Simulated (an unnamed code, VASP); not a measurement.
Two plane-wave programs on VBi2ClO4

```
CELL_PARAMETERS angstrom
3.78206 0.00000 0.00000
0.00000 3.78206 0.00000
0.00000 0.00000 8.68877
ATOMIC_POSITIONS crystal
O 0.50000 0.00000 0.83900
O 0.00000 0.50000 0.83900
O 0.50000 0.00000 0.16100
O 0.00000 0.50000 0.16100
V 0.00000 0.00000 0.00000
Cl 0.00000 0.00000 0.50000
Bi 0.50000 0.50000 0.71510
Bi 0.50000 0.50000 0.28490
```

Alike in both runs: task relaxation of cell and atoms; functional PBEsol; k mesh 8 × 8 × 4; occupations gaussian, width 0.0742 eV; no spin polarisation.

|  | VASP | unnamed code |
| --- | --- | --- |
| version | VASP 6.6.1 | unnamed code |
| potentials or method | VASP PAW PBE potentials, release 64 (O, V_sv, Cl, Bi_d) | PAW plane waves |
| plane-wave cutoff (eV) | 600 | 420 |
| valence electrons in the cell | 74 | 74 |

VASP gave:

| Item | Value |
| --- | --- |
| relaxed volume (Å³/atom) | 14.63 |
| relaxed cell length with the largest relative difference (Å) | 8.663 |
| energy change over the relaxation (meV/atom) | -136 |

Q: Which values does the unnamed code return?

A: Relaxed volume (Å³/atom): 14.65; relaxed cell length with the largest relative difference (Å): 8.684; energy change over the relaxation (meV/atom): -136.

Caveats: the PAW data sets were made with another functional, which shifts forces and pressure a little (VASP); spin-orbit coupling is left out, which moves the levels of the heavy elements; the run has no spin polarisation; semilocal functionals often make such compounds metallic where correlation or magnetic order opens a gap, which also shifts bond lengths. With open d or f shells a metallic result of PBEsol can be an artefact of self-interaction; +U or a hybrid may open a gap.
